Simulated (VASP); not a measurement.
These are PBEsol GGA with spin-orbit coupling, VASP's PBE PAW potentials (set 64) (plane waves; VASP) values and carry that method's errors.

Input for VASP

File POSCAR:
```
Cs2O2
5.3485920
 -0.4005158514   0.5958647365   0.6960835666
  0.4005158514  -0.5958647365   0.6960835666
  0.4005158514   0.5958647365  -0.6960835666
Cs O
2 2
Cart
 -0.0000000000  -0.0000000000   0.3542495343
  0.4005158514   0.5958647365   0.3418340322
 -0.0000000000   0.7354791321   0.0000000000
  0.4005158514  -0.1396143956   0.6960835666
```

**KPOINTS**
```
kpoints
0
G
6 6 6
```

**INCAR**
```
ENCUT = 520
GGA = PS   # PBEsol
MAGMOM = 0 0 0 0 0 0 0 0 0 0 0 0
SYSTEM = Cs2O2
EDIFF = 1E-6   # SCF stop (eV)
NELM = 100
LREAL = .False.   # projection in real space or not
LWAVE = .False.
ISMEAR = 0
ALGO = Normal   # blocked Davidson
GGA_COMPAT = .False.
LSORBIT = .True.
LMAXMIX = 4   # l cut-off of mixed one-centre charges
PREC = Accurate
LASPH = .True.
LCHARG = .False.
SIGMA = 0.05   # width (eV)
```

KPOINTS_OPT:
```
k-points along high-symmetry lines
5
Line-mode
Reciprocal
  0.000000   0.000000   0.000000 ! GAMMA
  0.500000   0.500000  -0.500000 ! X

  0.500000   0.500000  -0.500000 ! X
  0.332202   0.667798  -0.332202 ! F_2

 -0.332202   0.332202   0.332202 ! SIGMA_0
  0.000000   0.000000   0.000000 ! GAMMA

  0.000000   0.000000   0.000000 ! GAMMA
  0.431377  -0.431377   0.431377 ! Y_0

  0.568623   0.431377  -0.431377 ! U_0
  0.500000   0.500000  -0.500000 ! X

  0.000000   0.000000   0.000000 ! GAMMA
  0.000000   0.500000   0.000000 ! R

  0.000000   0.500000   0.000000 ! R
  0.250000   0.250000   0.250000 ! W

  0.250000   0.250000   0.250000 ! W
  0.500000   0.000000   0.000000 ! S

  0.500000   0.000000   0.000000 ! S
  0.000000   0.000000   0.000000 ! GAMMA

  0.000000   0.000000   0.000000 ! GAMMA
  0.000000   0.000000   0.500000 ! T

  0.000000   0.000000   0.500000 ! T
  0.250000   0.250000   0.250000 ! W
```

POTCAR, in this order: Cs_sv O (PBE.64 set). Program: vasp_ncl.

The path is coarsely sampled, so an indirect gap can come out somewhat too large.

Task: Predict the energy per atom (σ→0), band gap (over mesh and band path).

Result: 
energy per atom (σ→0): -4.247 eV/atom
band gap (over mesh and band path): 1.71 eV

### OSZICAR
```
...
DAV:  12    -0.169876013193E+02   -0.79451E-04   -0.67941E-03  4018   0.493E-01    0.547E-02
DAV:  13    -0.169875875795E+02    0.13740E-04   -0.77272E-04  4328   0.182E-01    0.130E-02
DAV:  14    -0.169876109992E+02   -0.23420E-04   -0.47957E-05  3746   0.450E-02    0.924E-03
DAV:  15    -0.169876138857E+02   -0.28866E-05   -0.20988E-05  4090   0.268E-02    0.449E-03
DAV:  16    -0.169876142474E+02   -0.36168E-06   -0.25757E-06  3606   0.105E-02
   1 F= -.16987614E+02 E0= -.16987614E+02  d E =-.589781E-11  mag=    -0.0000    -0.0000     0.0000
       N       E                     dE             ncg
       N       E                     dE             ncg
```

The structure comes from a computed database's Cs2O2 entry (Immm); how it stands against other phases isn't given here. It was relaxed first.
